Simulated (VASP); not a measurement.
# LaAs (Pm-3m) in VASP: a series of runs, part 2 of 2

VASP 6.6.1.

**4. Single point, PBEsol**

This run uses another cell than the first one, of 24.63 Å³/atom, 1.017 times its volume.

File INCAR:

```
SYSTEM = LaAs
PREC = Accurate
ENCUT = 520
EDIFF = 1E-6
ISMEAR = 0
SIGMA = 0.05
LREAL = .False.
LASPH = .True.
NELM = 80
ALGO = Normal
ISIF = 2
LWAVE = .False.
LCHARG = .False.
GGA = PS
NBANDS = 15
```

File KPOINTS:

```
regular mesh
0
Gamma
  8 8 8
  0 0 0
```

File POSCAR:

```
LaAs
1.0
    3.6657660588      0.0000000000      0.0000000000
    0.0000000000      3.6657660588      0.0000000000
    0.0000000000      0.0000000000      3.6657660588
La As
1 1
Direct
    0.0000000000      0.0000000000      0.0000000000
    0.5000000000      0.5000000000      0.5000000000
```

Potentials or basis: VASP PAW PBE potentials, release 64 (La, As).

Started as:

```console
$ cat potpaw_PBE.64/La/POTCAR potpaw_PBE.64/As/POTCAR > POTCAR
$ mpirun -np 1 vasp_std > vasp.out
```

OUTCAR:

```text
SYSTEM = LaAs
   PREC = Accurate
   ENCUT = 520
   EDIFF = 1E-6
   ISMEAR = 0
   LREAL = .False.
   LASPH = .True.
   NELM = 80
   ISIF = 2
   GGA = PS

 ion  position               nearest neighbor table
   1  0.000  0.000  0.000-   2 3.17   2 3.17   2 3.17   2 3.17   2 3.17   2 3.17   2 3.17   2 3.17

   2  0.500  0.500  0.500-   1 3.17   1 3.17   1 3.17   1 3.17   1 3.17   1 3.17   1 3.17   1 3.17

  LATTYP: Found a simple cubic cell.
 ALAT       =     3.6657660588

  Lattice vectors:

 A1 = (   3.6657660588,   0.0000000000,   0.0000000000)
 A2 = (   0.0000000000,   3.6657660588,   0.0000000000)
 A3 = (   0.0000000000,   0.0000000000,   3.6657660588)

Analysis of symmetry for initial positions (statically):
=====================================================================
 Subroutine PRICEL returns:
 Original cell was already a primitive cell.

 Routine SETGRP: Setting up the symmetry group for a
 simple cubic supercell.

 Subroutine GETGRP returns: Found 48 space group operations
 (whereof 48 operations were pure point group operations)
 out of a pool of 48 trial point group operations.

The static configuration has the point symmetry O_h .

Analysis of symmetry for dynamics (positions and initial velocities):
=====================================================================
 Subroutine PRICEL returns:
 Original cell was already a primitive cell.

 Routine SETGRP: Setting up the symmetry group for a
 simple cubic supercell.

 Subroutine GETGRP returns: Found 48 space group operations
 (whereof 48 operations were pure point group operations)
 out of a pool of 48 trial point group operations.

The dynamic configuration has the point symmetry O_h .

 Subroutine INISYM returns: Found 48 space group operations
 (whereof 48 operations are pure point group operations),
 and found     1 'primitive' translations

----------------------------------------------------------------------------------------

                                     Primitive cell

  volume of cell :      49.2600

  direct lattice vectors                    reciprocal lattice vectors
     3.665766059  0.000000000  0.000000000     0.272794277  0.000000000  0.000000000
     0.000000000  3.665766059  0.000000000     0.000000000  0.272794277  0.000000000
     0.000000000  0.000000000  3.665766059     0.000000000  0.000000000  0.272794277

  length of vectors
     3.665766059  3.665766059  3.665766059     0.272794277  0.272794277  0.272794277

  position of ions in fractional coordinates (direct lattice)
     0.000000000  0.000000000  0.000000000
     0.500000000  0.500000000  0.500000000

  ion indices of the primitive-cell ions
   primitive index   ion index
                 1           1
                 2           2

----------------------------------------------------------------------------------------

 KPOINTS: regular mesh

Automatic generation of k-mesh.
 Grid dimensions read from file:
 generate k-points for:    8    8    8

[... 42 lines left out ...]
  0.375000  0.375000  0.125000     24.000000
  0.500000  0.375000  0.125000     24.000000
 [... further k-points ...]
   k-points           NKPTS =     35   k-points in BZ     NKDIM =     35   number of bands    NBANDS=     15
   number of dos      NEDOS =    301   number of ions     NIONS =      2
   total plane-waves  NPLWV =  21952
   dimension x,y,z NGX =    28 NGY =   28 NGZ =   28
   dimension x,y,z NGXF=    56 NGYF=   56 NGZF=   56
   ions per type =               1   1
   NGX,Y,Z   is equivalent  to a cutoff of  12.70, 12.70, 12.70 a.u.
   NGXF,Y,Z  is equivalent  to a cutoff of  25.40, 25.40, 25.40 a.u.
 SYSTEM =  LaAs
   PREC   = accura    normal or accurate (medium, high low for compatibility)
   ISTART =      0    job   : 0-new  1-cont  2-samecut
   ICHARG =      2    charge: 1-file 2-atom 10-const
   ISPIN  =      1    spin polarized calculation?
   LNONCOLLINEAR =      F non collinear calculations
   LSORBIT =      F    spin-orbit coupling
   LASPH  =      T    aspherical Exc in radial PAW
   ENCUT  =  520.0 eV  38.22 Ry    6.18 a.u.   6.82  6.82  6.82*2*pi/ulx,y,z
   NELM   =     80;   NELMIN=  2; NELMDL= -5     # of ELM steps
   EDIFF  = 0.1E-05   stopping-criterion for ELM
   LREAL  =      F    real-space projection
   EDIFFG = 0.1E-04   stopping-criterion for IOM
   NSW    =      0    number of steps for IOM
   IBRION =     -1    ionic relax: 0-MD 1-quasi-New 2-CG
   NFREE  =      0    steps in history (QN), initial steepest desc. (CG)
   ISIF   =      2    stress and relaxation
   ISYM   =      2    0-nonsym 1-usesym 2-fastsym
   POTIM  = 0.5000    time-step for ionic-motion
   TEBEG  =    0.0;   TEEND  =   0.0 temperature during run
   PSTRESS=    0.0 pullay stress
   NELECT =      16.0000    total number of electrons
   NUPDOWN=      -1.0000    fix difference up-down
   EMIN   =  10.00;   EMAX   =-10.00  energy-range for DOS
   EFERMI =   0.00;   METHOD = LEGACY
   ISMEAR =     0;   SIGMA  =   0.05  broadening in eV -4-tet -1-fermi 0-gaus
   EFERMI_NEDOS =   21; number of points for ismear=-14 and -15
   IALGO  =     38    algorithm
   IMIX   =      4    mixing-type and parameters
     AMIX     =   0.40;   BMIX     =  1.00
     AMIX_MAG =   1.60;   BMIX_MAG =  1.00
  volume/ion in A,a.u.               =      24.63       166.21
  Fermi-wavevector in a.u.,A,eV,Ry     =   1.125339  2.126583 17.230256  1.266388
  Thomas-Fermi vector in A             =   2.262016
   LORBIT       =      0    0 simple, 1 ext, 2 COOP (PROOUT), +10 PAW based schemes
   GGA     = PS    functional components
   LHFCALC =     F    Hartree Fock is set to
   AEXX    =    0.0000 exact exchange contribution
   IVDW    =     0    specifies the selected vdW correction
   LEPSILON=     F    determine dielectric tensor
   LRPA    =     F    only Hartree local field effects (RPA)
 non-spin polarized calculation
 Gauss-broadening in eV      SIGMA  =   0.05
  energy-cutoff  :      520.00
  volume of cell :       49.26
 maximum number of plane-waves:      1357
 NGX is ok and might be reduce to    28
   NGX = 13   NGY = 13   NGZ = 13

 number of electron      15.9999999 magnetization

 Free energy of the ion-electron system (eV)
  ---------------------------------------------------
  ext. energy  EPLUGINS =         0.00000000
  ---------------------------------------------------
  free energy    TOTEN  =       -12.89859391 eV

  energy without entropy =      -12.89745623  energy(sigma->0) =      -12.89802507

 E-fermi :   8.1725     XC(G=0): -10.6065

 val. band max:        8.1486722508   @ k =   0.1250   0.1250   0.0000
 cond. band min:       8.2252916111   @ k =   0.5000   0.0000   0.0000
 fundamental gap:      0.0766193603
 Fermi energy:         8.1725229297

 k-point     1 :       0.0000    0.0000    0.0000
  band No.  band energies     occupation
      1     -24.3823      2.00000
      2      -7.7232      2.00000
      3      -7.7232      2.00000
      4      -7.7232      2.00000
      5      -2.6952      2.00000
      6       7.2459      2.00000
      7       7.2459      2.00000
      8       8.4410      0.00000
      9       8.4410      0.00000
     10       8.4410      0.00000
     11      10.5003      0.00000
     12      10.5003      0.00000
     13      10.5003      0.00000
     14      10.8145      0.00000
[... 401 lines left out ...]
      2      -8.6051      2.00000
      3      -8.4246      2.00000
      4      -7.6576      2.00000
      5      -1.5275      2.00000
      6       5.5534      2.00000
      7       5.7762      2.00000
      8       7.7142      2.00000
      9       8.8269      0.00000
     10      10.3282      0.00000
     11      10.4369      0.00000
     12      10.6539      0.00000
     13      10.7122      0.00000
     14      10.8839      0.00000
     15      10.9537      0.00000

 [... further k-points ...]

------------------------ aborting loop because EDIFF is reached ----------------------------------------

  FORCE on cell =-STRESS in cart. coord.  units (eV):
  Direction    XX          YY          ZZ          XY          YZ          ZX
  --------------------------------------------------------------------------------------
  -------------------------------------------------------------------------------------
  Total        0.3894943      0.3894943      0.3894943     -0.0000000      0.0000000      0.0000000
  in kB       12.6682732     12.6682732     12.6682732     -0.0000000      0.0000000      0.0000000
  external PRESSURE =      12.6682732 kB  Pullay stress =       0.0000000 kB

 VOLUME and BASIS-vectors are now :
 -----------------------------------------------------------------------------
  energy-cutoff  :      520.00
  volume of cell :       49.26
      direct lattice vectors                 reciprocal lattice vectors
     3.665766059  0.000000000  0.000000000     0.272794277  0.000000000  0.000000000
     0.000000000  3.665766059  0.000000000     0.000000000  0.272794277  0.000000000
     0.000000000  0.000000000  3.665766059     0.000000000  0.000000000  0.272794277

 POSITION                                       TOTAL-FORCE (eV/Angst)
 -----------------------------------------------------------------------------------
      0.00000      0.00000      0.00000         0.000000      0.000000      0.000000
      1.83288      1.83288      1.83288         0.000000      0.000000      0.000000
 -----------------------------------------------------------------------------------
    total drift:                                0.000000      0.000000      0.000000

  FREE ENERGIE OF THE ION-ELECTRON SYSTEM (eV)
  ---------------------------------------------------
  free  energy   TOTEN  =       -12.8985939055 eV

  energy  without entropy=      -12.8974562309  energy(sigma->0) =      -12.89802507
```

OSZICAR:

```text
N       E                     dE             d eps       ncg     rms          rms(c)
DAV:   1     0.122597752379E+03    0.12260E+03   -0.57471E+03  1050   0.142E+03
DAV:   2    -0.142780949661E+01   -0.12403E+03   -0.11282E+03  1297   0.204E+02
DAV:   3    -0.126070050844E+02   -0.11179E+02   -0.10898E+02  1459   0.935E+01
DAV:   4    -0.130439265504E+02   -0.43692E+00   -0.42624E+00  1892   0.137E+01
DAV:   5    -0.130662167237E+02   -0.22290E-01   -0.22275E-01  1360   0.278E+00    0.325E+00
DAV:   6    -0.129211572833E+02    0.14506E+00   -0.44945E-01  1852   0.345E+00    0.191E+00
DAV:   7    -0.129018488221E+02    0.19308E-01   -0.21158E-02  1708   0.146E+00    0.934E-01
DAV:   8    -0.128980679588E+02    0.37809E-02   -0.10991E-02  1579   0.944E-01    0.172E-01
DAV:   9    -0.128984722461E+02   -0.40429E-03   -0.32281E-03  1840   0.531E-01    0.765E-02
DAV:  10    -0.128984799303E+02   -0.76842E-05   -0.32569E-04  1898   0.152E-01    0.460E-02
DAV:  11    -0.128985801612E+02   -0.10023E-03   -0.50330E-04  1308   0.145E-01    0.168E-02
DAV:  12    -0.128985869434E+02   -0.67822E-05   -0.70612E-05  1853   0.597E-02    0.133E-02
DAV:  13    -0.128985936140E+02   -0.66707E-05   -0.75043E-05  1425   0.559E-02    0.324E-03
DAV:  14    -0.128985938640E+02   -0.24998E-06   -0.10269E-05  1634   0.241E-02    0.272E-03
DAV:  15    -0.128985939055E+02   -0.41480E-07   -0.57764E-07   758   0.544E-03
   1 F= -.12898594E+02 E0= -.12898025E+02  d E =-.113767E-02
```

stdout:

```text
POSCAR found type information on POSCAR LaAs
 POSCAR found :  2 types and       2 ions
 scaLAPACK will be used
 -----------------------------------------------------------------------------
|                                                                             |
|                                                                             |
|     You enforced a specific xc type in the INCAR file but a different       |
|     I HOPE YOU KNOW WHAT YOU ARE DOING!                                     |
|                                                                             |
 -----------------------------------------------------------------------------

 LDA part: xc-table for (Slater+PW92), standard interpolation
 POSCAR, INCAR and KPOINTS ok, starting setup
 FFT: planning ... GRIDC
 FFT: planning ... GRID_SOFT
 FFT: planning ... GRID
 WAVECAR not read
 entering main loop
```

Run time: 19 s. Hardware: 1 thread of Intel Xeon 6975P-C (Granite Rapids), shared host; peak memory 0.18 GiB.

What came out:

```
Free energy            : -12.8986 eV
Pressure               : 1.3 GPa
Band gap on the k mesh : none (metal or under the smearing width)
```

Caveat: the PAW data sets were made with another functional, which shifts forces and pressure a little.

**5. Overview**

```tsv
cell	gap on the mesh (eV)	pressure (GPa)
Pm-3m, 24.22 Å³/atom	none	2.6
Pm-3m, 24.01 Å³/atom	none	3.4
Pm-3m, 24.63 Å³/atom	none	1.3
```

Alike in all rows: task single point; level PBEsol; potentials or basis VASP PAW PBE potentials, release 64 (La, As); no spin polarisation; k mesh 8 × 8 × 8; cutoff (eV) 520; smearing gaussian 0.05 eV.

Every run on the cell as given and a fine mesh finds a metal.

Caveats: the PAW data sets were made with another functional, which shifts forces and pressure a little.

Absolute energies hang on the potentials; compare differences alone.
